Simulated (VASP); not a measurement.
Calculation: PBEsol GGA with spin-orbit coupling, VASP's PBE PAW potentials (set 64) (plane waves; VASP).

The input files of a VASP run:

File KPOINTS:
```
Automatic mesh
0
Gamma
12 12 7
0 0 0
```

### INCAR
```
! general
SYSTEM       =Sr
PREC         =Accurate
ENCUT        =300
LREAL        =.FALSE.   ! projection in real space or not
LASPH        =.TRUE.

! electronic loop
EDIFF        =1E-6   ! SCF stop (eV)
NELM         =100   ! most electronic steps
ALGO         =Normal
LMAXMIX      =4   ! l cut-off of mixed one-centre charges

! smearing
ISMEAR       =0   ! Gaussian
SIGMA        =0.272   ! width (eV)

! functional
GGA          =PS   ! PBEsol
GGA_COMPAT   =.FALSE.

! spin
MAGMOM       =0.0 0.0 0.0 0.0 0.0 0.0
LSORBIT      =.TRUE.
LNONCOLLINEAR=.TRUE.

! ions
ISIF         =2

! output
LWAVE        =.FALSE.
LCHARG       =.FALSE.
LORBIT       =11   ! lm-projected
```

POSCAR:
```
Sr
1
    4.2586180000     0.0000000000     0.0000000000
   -2.1293090000     3.6880710000     0.0000000000
    0.0000000000     0.0000000000     6.9748190000
Sr
2
Direct
  0.3333330000   0.6666670000   0.2500000000
  0.6666670000   0.3333330000   0.7500000000
```

POTCAR, in this order: Sr_sv (PBE.64 set). Program: vasp_ncl.

Problem. What does the run give for the energy per atom (σ→0), band gap (on the k-mesh)?

Solution. 
energy per atom (σ→0): -1.920 eV/atom
band gap (on the k-mesh): none (metal, semimetal or under 0.01 eV)

**OSZICAR**
```
...
DAV:   7    -0.389223444780E+01    0.15610E-02   -0.54109E-03  5988   0.750E-01    0.947E+00
DAV:   8    -0.389125720080E+01    0.97725E-03   -0.72064E-03  5504   0.909E-01    0.299E-01
DAV:   9    -0.389130917465E+01   -0.51974E-04   -0.11110E-03  6196   0.178E-01    0.898E-02
DAV:  10    -0.389134041583E+01   -0.31241E-04   -0.58392E-05  5380   0.467E-02    0.337E-02
DAV:  11    -0.389135482952E+01   -0.14414E-04   -0.48345E-06  4728   0.170E-02    0.277E-02
DAV:  12    -0.389135704109E+01   -0.22116E-05   -0.38751E-07  2992   0.641E-03    0.128E-02
DAV:  13    -0.389135692786E+01    0.11323E-06   -0.80647E-08  2812   0.215E-03
   1 F= -.38913569E+01 E0= -.38404081E+01  d E =-.101898E+00  mag=    -0.0000    -0.0000    -0.0000
```

The structure comes from a computed database's Sr entry; how it stands against other phases isn't given here. The cell was not relaxed at this level. The run is one of a series of settings (GGA_COMPAT = .FALSE., LNONCOLLINEAR = .TRUE., LSORBIT = .TRUE., MAGMOM = 0.0 0.0 0.0 0.0 0.0 0.0, program vasp_ncl against the base run), some of them coarse on purpose.
